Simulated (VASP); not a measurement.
# Na2Te (Fm-3m) in VASP: single point with HSE06

Aim: the single point of Na2Te with HSE06.

Program: VASP 6.6.1. These are calculated values, not measurements. Logs are shortened: lines on timing, memory, paths and dates and some standing lists are left out, and cuts for length are marked.

### Step 1. The crystal as given

The structure is cubic, space group Fm-3m (No. 225). Conventional cell: a = 7.278 Å, b = 7.278 Å, c = 7.278 Å, α = 90.00°, β = 90.00°, γ = 90.00°. Around Te (site symmetry m-3m) lie 8 Na at 3.15 Å. Na (site symmetry -43m) has 4 Te at 3.15 Å as nearest neighbours.

The cell was built by a generator and needn't be a form met in nature.

### Step 2. Single point, HSE06

Contents of POSCAR:

```
Na2Te
1.0
    0.0000000000      3.6390806182      3.6390806182
    3.6390806182      0.0000000000      3.6390806182
    3.6390806182      3.6390806182      0.0000000000
Te Na
1 2
Direct
    0.0000000000      0.0000000000      0.0000000000
    0.2500000000      0.2500000000      0.2500000000
    0.7500000000      0.7500000000      0.7500000000
```

Contents of INCAR.step1:

```
ALGO = Normal
EDIFF = 1E-5
ENCUT = 520
GGA = PE
ISIF = 2
ISMEAR = 0
LASPH = True
LCHARG = False
LREAL = False
LWAVE = True
NBANDS = 17
NELM = 100
PREC = Accurate
SIGMA = 0.01
```

Contents of INCAR.step2:

```
ALGO = Normal
EDIFF = 1E-6
ENCUT = 520
GGA = PE
HFSCREEN = 0.2079
ISIF = 2
ISMEAR = 0
ISTART = 1
LASPH = True
LCHARG = False
LHFCALC = True
LREAL = False
LWAVE = False
NBANDS = 17
NELM = 100
PREC = Accurate
PRECFOCK = Normal
SIGMA = 0.01
```

Contents of KPOINTS:

```
k-points
0
Gamma
  4 4 4
```

Potentials or basis: VASP PAW PBE potentials, release 64 (Te, Na_pv).

Started as:

```
> cat potpaw_PBE.64/Te/POTCAR potpaw_PBE.64/Na_pv/POTCAR > POTCAR
> cp INCAR.step1 INCAR
> mpirun -np 1 vasp_std > vasp.out
> cp INCAR.step2 INCAR
> mpirun -np 1 vasp_std > vasp.out
```

OUTCAR:

```text
EDIFF = 1E-6
   ENCUT = 520
   GGA = PE
   HFSCREEN = 0.2079
   ISIF = 2
   ISMEAR = 0
   ISTART = 1
   LASPH = True
   LHFCALC = True
   LREAL = False
   NELM = 100
   PREC = Accurate
   PRECFOCK = Normal

 ion  position               nearest neighbor table
   1  0.000  0.000  0.000-   2 3.15   3 3.15   3 3.15   3 3.15   3 3.15   2 3.15   2 3.15   2 3.15

   2  0.250  0.250  0.250-   1 3.15   1 3.15   1 3.15   1 3.15
   3  0.750  0.750  0.750-   1 3.15   1 3.15   1 3.15   1 3.15

  LATTYP: Found a face centered cubic cell.
 ALAT       =     7.2781612364

  Lattice vectors:

 A1 = (   0.0000000000,   3.6390806182,   3.6390806182)
 A2 = (   3.6390806182,   0.0000000000,   3.6390806182)
 A3 = (   3.6390806182,   3.6390806182,   0.0000000000)

Analysis of symmetry for initial positions (statically):
=====================================================================
 Subroutine PRICEL returns:
 Original cell was already a primitive cell.

 Routine SETGRP: Setting up the symmetry group for a
 face centered cubic supercell.

 Subroutine GETGRP returns: Found 48 space group operations
 (whereof 48 operations were pure point group operations)
 out of a pool of 48 trial point group operations.

The static configuration has the point symmetry O_h .

Analysis of symmetry for dynamics (positions and initial velocities):
=====================================================================
 Subroutine PRICEL returns:
 Original cell was already a primitive cell.

 Routine SETGRP: Setting up the symmetry group for a
 face centered cubic supercell.

 Subroutine GETGRP returns: Found 48 space group operations
 (whereof 48 operations were pure point group operations)
 out of a pool of 48 trial point group operations.

The dynamic configuration has the point symmetry O_h .

 Subroutine INISYM returns: Found 48 space group operations
 (whereof 48 operations are pure point group operations),
 and found     1 'primitive' translations

----------------------------------------------------------------------------------------

                                     Primitive cell

  volume of cell :      96.3840

[... 76 lines left out ...]
   NSW    =      0    number of steps for IOM
   IBRION =     -1    ionic relax: 0-MD 1-quasi-New 2-CG
   NFREE  =      0    steps in history (QN), initial steepest desc. (CG)
   ISIF   =      2    stress and relaxation
   ISYM   =      3    0-nonsym 1-usesym 2-fastsym
   POTIM  = 0.5000    time-step for ionic-motion
   TEBEG  =    0.0;   TEEND  =   0.0 temperature during run
   PSTRESS=    0.0 pullay stress
   NELECT =      20.0000    total number of electrons
   NUPDOWN=      -1.0000    fix difference up-down
   EMIN   =  10.00;   EMAX   =-10.00  energy-range for DOS
   EFERMI =   0.00;   METHOD = LEGACY
   ISMEAR =     0;   SIGMA  =   0.01  broadening in eV -4-tet -1-fermi 0-gaus
   EFERMI_NEDOS =   21; number of points for ismear=-14 and -15
   IALGO  =     38    algorithm
   IMIX   =      1    mixing-type and parameters
     AMIX     =   0.40;   BMIX     =  1.00
     AMIX_MAG =   1.60;   BMIX_MAG =  1.00
  volume/ion in A,a.u.               =      32.13       216.81
  Fermi-wavevector in a.u.,A,eV,Ry     =   0.969207  1.831535 12.780796  0.939362
  Thomas-Fermi vector in A             =   2.099240
   LORBIT       =      0    0 simple, 1 ext, 2 COOP (PROOUT), +10 PAW based schemes
   GGA     = PE    functional components
   LHFCALC =     T    Hartree Fock is set to
   PRECFOCK=normal    Normal, Fast or Accurate (Low or Medium for compatibility)
   ENCUT4O =  -1.0   cutoff for four orbital integrals eV
   NKREDX  =     1    reduce k-point grid by
   NKREDY  =     1    reduce k-point grid by
   NKREDZ  =     1    reduce k-point grid by
   AEXX    =    0.2500 exact exchange contribution
   HFSCREEN=    0.2079 screening length (either q_TF or 0.3 A-1)
   HFSCREENC=   0.2079 screening length for correlation (either q_TF or 0.3 A-1)
   ENCUTFOCK=  -1.0 apply spherical cutoff to Coloumb kernel
   IVDW    =     0    specifies the selected vdW correction
   LEPSILON=     F    determine dielectric tensor
   LRPA    =     F    only Hartree local field effects (RPA)
 non-spin polarized calculation
 Gauss-broadening in eV      SIGMA  =   0.01
  energy-cutoff  :      520.00
  volume of cell :       96.38
 maximum number of plane-waves:      2637
 NGX is ok and might be reduce to    40
  NGX = 30; NGY = 30; NGZ = 30

 number of electron      19.9999991 magnetization

 Free energy of the ion-electron system (eV)
  ---------------------------------------------------
  ext. energy  EPLUGINS =         0.00000000
  ---------------------------------------------------
  free energy    TOTEN  =        -9.92417321 eV

  energy without entropy =       -9.92417321  energy(sigma->0) =       -9.92417321

 E-fermi :   0.3197     XC(G=0):  -6.2049

 val. band max:        0.2047589769   @ k =   0.0000   0.0000   0.0000
 cond. band min:       3.0392940904   @ k =   0.0000   0.0000   0.0000
 fundamental gap:      2.8345351135
 Fermi energy:         0.3196725934

 k-point     1 :       0.0000    0.0000    0.0000
  band No.  band energies     occupation
      1     -25.2580      2.00000
      2     -25.2579      2.00000
      3     -25.2579      2.00000
      4     -25.2404      2.00000
      5     -25.2404      2.00000
      6     -25.2404      2.00000
[... 137 lines left out ...]
      4     -25.2499      2.00000
      5     -25.2370      2.00000
      6     -25.2368      2.00000
[... 9 lines left out ...]
     16      10.0679      0.00000
     17      11.3417      0.00000

------------------------ aborting loop because EDIFF is reached ----------------------------------------

  FORCE on cell =-STRESS in cart. coord.  units (eV):
  Direction    XX          YY          ZZ          XY          YZ          ZX
  --------------------------------------------------------------------------------------
  -------------------------------------------------------------------------------------
  Total        0.0534892      0.0534892      0.0534892      0.0000000      0.0000000      0.0000000
  in kB        0.8891438      0.8891438      0.8891438      0.0000000      0.0000000      0.0000000
  external PRESSURE =       0.8891438 kB  Pullay stress =       0.0000000 kB

 VOLUME and BASIS-vectors are now :
 -----------------------------------------------------------------------------
  energy-cutoff  :      520.00
  volume of cell :       96.38
      direct lattice vectors                 reciprocal lattice vectors
     0.000000000  3.639080618  3.639080618    -0.137397341  0.137397341  0.137397341
     3.639080618  0.000000000  3.639080618     0.137397341 -0.137397341  0.137397341
     3.639080618  3.639080618  0.000000000     0.137397341  0.137397341 -0.137397341

 POSITION                                       TOTAL-FORCE (eV/Angst)
 -----------------------------------------------------------------------------------
      0.00000      0.00000      0.00000         0.000000      0.000000      0.000000
      1.81954      1.81954      1.81954        -0.000000     -0.000000     -0.000000
      5.45862      5.45862      5.45862         0.000000      0.000000      0.000000
 -----------------------------------------------------------------------------------
    total drift:                               -0.000007     -0.000011     -0.000023

  FREE ENERGIE OF THE ION-ELECTRON SYSTEM (eV)
  ---------------------------------------------------
  free  energy   TOTEN  =        -9.9241732088 eV

  energy  without entropy=       -9.9241732088  energy(sigma->0) =       -9.92417321
```

OSZICAR.step1:

```text
N       E                     dE             d eps       ncg     rms          rms(c)
DAV:   1     0.133559526954E+03    0.13356E+03   -0.97423E+03   272   0.108E+03
DAV:   2    -0.614268131221E+00   -0.13417E+03   -0.13215E+03   297   0.290E+02
DAV:   3    -0.877666595139E+01   -0.81624E+01   -0.81428E+01   362   0.779E+01
DAV:   4    -0.889735319511E+01   -0.12069E+00   -0.12065E+00   307   0.101E+01
DAV:   5    -0.890144307740E+01   -0.40899E-02   -0.40898E-02   421   0.170E+00    0.255E+00
DAV:   6    -0.860065801155E+01    0.30079E+00   -0.40302E-01   304   0.268E+00    0.162E+00
DAV:   7    -0.855614474434E+01    0.44513E-01   -0.25477E-01   312   0.180E+00    0.947E-01
DAV:   8    -0.856709942089E+01   -0.10955E-01   -0.19685E-02   283   0.964E-01    0.296E-01
DAV:   9    -0.856642801235E+01    0.67141E-03   -0.11710E-03   323   0.293E-01    0.986E-02
DAV:  10    -0.856694573822E+01   -0.51773E-03   -0.10040E-03   288   0.185E-01    0.463E-02
DAV:  11    -0.856698330601E+01   -0.37568E-04   -0.15069E-04   330   0.866E-02    0.918E-03
DAV:  12    -0.856699088147E+01   -0.75755E-05   -0.25805E-05   284   0.210E-02
   1 F= -.85669909E+01 E0= -.85669909E+01  d E =-.458547E-71
```

It took 14 min on 1 thread of Intel Xeon Platinum 8488C (Sapphire Rapids), shared host; peak memory 0.34 GiB.

What came out:

- Free energy: -9.9242 eV
- Pressure: 0.1 GPa
- Band gap on the k mesh: 2.83 eV, direct

Levels at points of the mesh, in eV from the valence-band top:
```tsv
k point	band 7	band 8	band 9	band 10	band 11	band 12	band 13	band 14
(0.00, 0.00, 0.00)	-9.99	0.00	0.00	0.00	2.83	6.64	6.64	6.64
(0.50, 0.00, 0.00)	-9.72	-1.95	-0.21	-0.21	4.32	6.34	6.34	6.91
(0.50, 0.50, 0.00)	-9.64	-1.79	-0.65	-0.65	3.77	5.00	8.90	9.36
```

Caveat: the PAW data sets were made with another functional, which shifts forces and pressure a little; spin-orbit coupling is left out, which moves the levels of the heavy elements.
